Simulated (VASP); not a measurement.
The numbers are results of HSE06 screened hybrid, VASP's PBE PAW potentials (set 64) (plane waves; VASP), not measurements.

VASP ran on this input.

File KPOINTS:
```
kpoints
0
Gamma
 1 1 1
```

POSCAR:
```
Al36N35
1
    4.6932676572    -8.1289780182     0.0000000000
    4.6932676572     8.1289780182     0.0000000000
    0.0000000000     0.0000000000    10.0192026154
Al N
36 35
Direct
  0.2197587963   0.1077527218   0.2467598623
  0.1107596606   0.2214074504   0.9996066425
  0.2217975315   0.1124380428   0.7471710147
  0.1115100407   0.2228732959   0.5004629680
  0.2234425936   0.4428447017   0.2503146246
  0.1108966848   0.5549746385   0.0026766051
  0.2192234850   0.4439353219   0.7530775921
  0.1114378773   0.5560413774   0.5007784174
  0.2216595883   0.7762011865   0.2493488645
  0.1114325308   0.8884650887   0.9995524038
  0.2222359549   0.7780201883   0.7505498710
  0.1113820623   0.8879125594   0.4998066530
  0.5553029364   0.1077145033   0.2467764421
  0.4421872500   0.2174773866   0.9926934044
  0.5572515987   0.1124634501   0.7471333829
  0.4378131980   0.2084160701   0.4945580007
  0.5496097173   0.4317547595   0.2284567395
  0.4437018028   0.5554121682   0.9971333212
  0.5572438393   0.4481111512   0.7480911352
  0.4449303896   0.5685050435   0.5119752086
  0.5558865709   0.7759811947   0.2481047725
  0.4437604843   0.8884705815   0.9995127993
  0.5575094463   0.7826623343   0.7535035419
  0.4433673507   0.8879513608   0.4997907819
  0.8890980399   0.1107971369   0.2498961082
  0.7776026759   0.2214026624   0.9996071045
  0.8893482210   0.1120014461   0.7502696845
  0.7783966043   0.2227853559   0.5004913911
  0.8866231973   0.4427848104   0.2502432709
  0.7785721232   0.5554440331   0.9970709335
  0.8911439822   0.4438742510   0.7530431700
  0.7903410697   0.5683798951   0.5117369026
  0.8872351588   0.7759140624   0.2480817103
  0.7783446665   0.8899093973   0.0012495647
  0.8915381984   0.7825840562   0.7534233042
  0.7786626028   0.8904967468   0.5005088354
  0.2196541725   0.1095304727   0.4391860016
  0.1113283977   0.2212179520   0.1912568510
  0.2207627643   0.1099122285   0.9373330026
  0.1113345991   0.2235771318   0.6908381881
  0.2282441472   0.4459996326   0.4430611682
  0.1101672253   0.5531341771   0.1943912845
  0.2208298510   0.4436854243   0.9431708631
  0.1112073012   0.5560435038   0.6912572112
  0.2220577532   0.7772445555   0.4412198226
  0.1091445503   0.8856113991   0.1906942093
  0.2216388221   0.7765912214   0.9416332282
  0.1121346286   0.8899991850   0.6903179909
  0.5569573198   0.1095166385   0.4391883452
  0.4385487177   0.2098074232   0.1818333446
  0.5560686184   0.1099255458   0.9372908564
  0.4468672463   0.2271150014   0.6840459428
  0.4449550364   0.5530487763   0.1904951250
  0.5547605079   0.4427139498   0.9409504640
  0.4425670625   0.5589532884   0.6991383184
  0.5567809651   0.7797307958   0.4396148942
  0.4436156736   0.8856272054   0.1906546643
  0.5563664221   0.7787196255   0.9431096408
  0.4443197189   0.8900549385   0.6903247082
  0.8901351642   0.1131262836   0.4413894409
  0.7772214606   0.2211404524   0.1912464582
  0.8890136496   0.1111128602   0.9413242110
  0.7788913734   0.2235709792   0.6908370989
  0.8846612023   0.4459150772   0.4429983910
  0.7755014690   0.5531188811   0.1903206503
  0.8896475713   0.4436623555   0.9431224087
  0.7827453032   0.5588298739   0.6989547928
  0.8897244960   0.7796300744   0.4396370577
  0.7778714756   0.8885334774   0.1921298808
  0.8890816626   0.7787176289   0.9430111863
  0.7781797406   0.8899235531   0.6915912689
```

INCAR:
```
! general
SYSTEM    =  Al36N35
PREC      =  Normal
ENCUT     =  400
LREAL     =  Auto   ! projection in real space or not
LASPH     =  .True.   ! aspherical one-centre terms
ISYM      =  0
NELECT    =  282.0

! electronic loop
EDIFF     =  1E-5   ! SCF stop (eV)
NELM      =  50
NELMIN    =  4
ALGO      =  Normal   ! blocked Davidson

! smearing
ISMEAR    =  0
SIGMA     =  0.05

! functional
GGA       =  PE   ! PBE
LHFCALC   =  .True.
AEXX      =  0.25
HFSCREEN  =  0.2   ! 1/Angstrom
PRECFOCK  =  Fast

! spin
ISPIN     =  2   ! spin-polarised
MAGMOM    =  71*0.0282
NUPDOWN   =  2

! ions
ISIF      =  0

! output
LWAVE     =  .False.
LCHARG    =  .False.
LORBIT    =  10
```

POTCAR, in this order: Al N (PBE.64 set). Program: vasp_gam. Read from the step before: WAVECAR.

The resulting files:

### OSZICAR
```
       N       E                     dE             d eps       ncg     rms          rms(c)
DAV:   1    -0.616588815895E+03   -0.61659E+03   -0.17702E+01   864   0.857E+00    0.500E+01
DAV:   2    -0.616706984083E+03   -0.11817E+00   -0.35131E-01   820   0.140E+00    0.342E+01
DAV:   3    -0.616687671327E+03    0.19313E-01   -0.10866E-02   808   0.264E-01    0.210E+01
DAV:   4    -0.616679908908E+03    0.77624E-02   -0.43230E-03   816   0.145E-01    0.125E+01
DAV:   5    -0.616677619643E+03    0.22893E-02   -0.11378E-03   792   0.766E-02    0.731E+00
DAV:   6    -0.616676834858E+03    0.78478E-03   -0.24721E-04   798   0.411E-02    0.424E+00
DAV:   7    -0.616676584058E+03    0.25080E-03   -0.90114E-05   782   0.255E-02    0.245E+00
DAV:   8    -0.616676508061E+03    0.75997E-04   -0.27911E-05   588   0.148E-02    0.143E+00
DAV:   9    -0.616676487250E+03    0.20811E-04   -0.15774E-05   462   0.115E-02    0.823E-01
DAV:  10    -0.616676483477E+03    0.37722E-05   -0.71857E-06   456   0.720E-03
   1 F= -.61667648E+03 E0= -.61667648E+03  d E =-.662077E-15  mag=     2.0000
```

File OUTCAR:
```
------------------------ aborting loop because EDIFF is reached ----------------------------------------
  volume of cell :      764.49
      direct lattice vectors                 reciprocal lattice vectors
     4.693267657 -8.128978018  0.000000000     0.106535582 -0.061508347  0.000000000
     4.693267657  8.128978018  0.000000000     0.106535582  0.061508347  0.000000000
     0.000000000  0.000000000 10.019202615     0.000000000  0.000000000  0.099808342
  FREE ENERGIE OF THE ION-ELECTRON SYSTEM (eV)
  ---------------------------------------------------
  free  energy   TOTEN  =      -616.6764834774 eV

  energy  without entropy=     -616.6764834774  energy(sigma->0) =     -616.67648348

  exchange ACFDT corr.  =         0.00000000  see jH, gK, PRB 81, 115126

 total charge

# of ion       s       p       d       tot
------------------------------------------
    1        0.410   0.446   0.000   0.856
    2        0.410   0.445   0.000   0.854
    3        0.410   0.444   0.000   0.854
    4        0.409   0.444   0.000   0.853
    5        0.408   0.440   0.000   0.848
    6        0.410   0.445   0.000   0.855
    7        0.412   0.450   0.000   0.862
    8        0.409   0.434   0.000   0.843
    9        0.410   0.445   0.000   0.855
   10        0.410   0.446   0.000   0.856
   11        0.409   0.443   0.000   0.852
   12        0.413   0.447   0.000   0.860
   13        0.410   0.446   0.000   0.856
   14        0.414   0.456   0.000   0.870
   15        0.410   0.444   0.000   0.854
   16        0.433   0.418   0.000   0.852
   17        0.434   0.433   0.000   0.867
   18        0.409   0.443   0.000   0.852
   19        0.404   0.438   0.000   0.842
   20        0.435   0.420   0.000   0.855
   21        0.409   0.444   0.000   0.852
   22        0.410   0.446   0.000   0.856
   23        0.411   0.449   0.000   0.860
   24        0.413   0.447   0.000   0.860
   25        0.410   0.444   0.000   0.854
   26        0.410   0.445   0.000   0.854
   27        0.410   0.445   0.000   0.856
   28        0.409   0.444   0.000   0.853
   29        0.408   0.440   0.000   0.848
   30        0.409   0.443   0.000   0.852
   31        0.412   0.450   0.000   0.862
   32        0.435   0.420   0.000   0.855
   33        0.409   0.444   0.000   0.853
   34        0.411   0.448   0.000   0.858
   35        0.411   0.449   0.000   0.860
   36        0.407   0.439   0.000   0.847
   37        1.234   2.586   0.000   3.820
   38        1.228   2.595   0.000   3.822
   39        1.228   2.595   0.000   3.823
   40        1.228   2.598   0.000   3.826
   41        1.232   2.564   0.000   3.796
   42        1.228   2.590   0.000   3.818
   43        1.229   2.600   0.000   3.829
   44        1.228   2.597   0.000   3.825
   45        1.229   2.595   0.000   3.823
   46        1.228   2.597   0.000   3.825
   47        1.228   2.593   0.000   3.821
   48        1.228   2.593   0.000   3.821
   49        1.234   2.587   0.000   3.821
   50        1.238   2.598   0.000   3.836
   51        1.228   2.595   0.000   3.823
   52        1.230   2.562   0.000   3.792
   53        1.232   2.583   0.000   3.815
   54        1.227   2.585   0.000   3.813
   55        1.236   2.593   0.000   3.829
   56        1.234   2.587   0.000   3.821
   57        1.228   2.597   0.000   3.825
   58        1.229   2.600   0.000   3.829
   59        1.228   2.593   0.000   3.821
   60        1.228   2.592   0.000   3.820
   61        1.228   2.595   0.000   3.822
   62        1.228   2.596   0.000   3.824
   63        1.228   2.598   0.000   3.826
   64        1.232   2.564   0.000   3.796
   65        1.232   2.583   0.000   3.815
   66        1.229   2.600   0.000   3.829
   67        1.236   2.592   0.000   3.828
   68        1.234   2.587   0.000   3.821
   69        1.228   2.599   0.000   3.827
   70        1.229   2.600   0.000   3.828
   71        1.228   2.592   0.000   3.820
--------------------------------------------------
tot         57.902 106.603   0.000 164.506

 magnetization (x)

# of ion       s       p       d       tot
------------------------------------------
    1       -0.001  -0.001   0.000  -0.001
    2        0.000   0.000   0.000   0.000
    3        0.001   0.001   0.000   0.001
    4       -0.000   0.000   0.000   0.000
    5       -0.000  -0.000   0.000  -0.000
    6        0.000   0.000   0.000   0.000
    7        0.001   0.002   0.000   0.003
    8        0.004   0.002   0.000   0.006
    9        0.000   0.000   0.000   0.000
   10        0.000   0.000   0.000   0.000
   11        0.000   0.000   0.000   0.000
   12        0.003   0.003   0.000   0.006
   13       -0.001  -0.001   0.000  -0.001
   14        0.002   0.004   0.000   0.006
...
```
(Selected blocks of OUTCAR.)

OUTCAR:
```
 val. band max:        8.7187921174   @ k =   0.0000   0.0000   0.0000

 cond. band min:       7.3048145632   @ k =   0.0000   0.0000   0.0000


 Fermi energy:         8.9977156040

 spin component 1

 k-point     1 :       0.0000    0.0000    0.0000
  band No.  band energies     occupation
      1     -11.5421      1.00000
      2     -10.6508      1.00000
      3     -10.6254      1.00000
      4     -10.3608      1.00000
      5     -10.3595      1.00000
      6     -10.2852      1.00000
      7     -10.2578      1.00000
      8     -10.1924      1.00000
      9     -10.1358      1.00000
     10      -9.6986      1.00000
     11      -9.6959      1.00000
     12      -9.6731      1.00000
     13      -9.6594      1.00000
     14      -9.6354      1.00000
     15      -9.6276      1.00000
     16      -9.6180      1.00000
     17      -9.5158      1.00000
     18      -9.5124      1.00000
     19      -9.5063      1.00000
     20      -9.5024      1.00000
     21      -9.3558      1.00000
     22      -9.2425      1.00000
     23      -9.1421      1.00000
     24      -9.0165      1.00000
     25      -9.0119      1.00000
     26      -8.8994      1.00000
     27      -8.8927      1.00000
     28      -8.8601      1.00000
     29      -8.8460      1.00000
     30      -8.8307      1.00000
     31      -8.8055      1.00000
     32      -8.8052      1.00000
     33      -8.7695      1.00000
     34      -8.7640      1.00000
     35      -8.7049      1.00000
     36      -1.3674      1.00000
     37      -1.0068      1.00000
     38      -0.2092      1.00000
     39      -0.2016      1.00000
     40      -0.1897      1.00000
     41      -0.1810      1.00000
     42      -0.1511      1.00000
     43      -0.1313      1.00000
     44      -0.1201      1.00000
     45      -0.1126      1.00000
     46      -0.0959      1.00000
     47      -0.0874      1.00000
     48      -0.0677      1.00000
     49      -0.0598      1.00000
...
```

The cell is charged, with a uniform compensating background. The supercell is sampled at Γ alone, which is coarse: total energies, pressure and levels can be off, energies of defects by several tenths of an eV.

The cell is a supercell with a defect, built from AlN (wurtzite): vac_N, charge +1. NUPDOWN holds the moment at 2 μB, a triplet. This is an excited state, not the ground state: the highest filled spin-up level (8.72 eV) lies above the lowest empty spin-down level (7.30 eV). That is why the printed valence band maximum is above the conduction band minimum; these are defect levels, and they don't make AlN a metal. The cell's shape comes from a PBE relaxation.
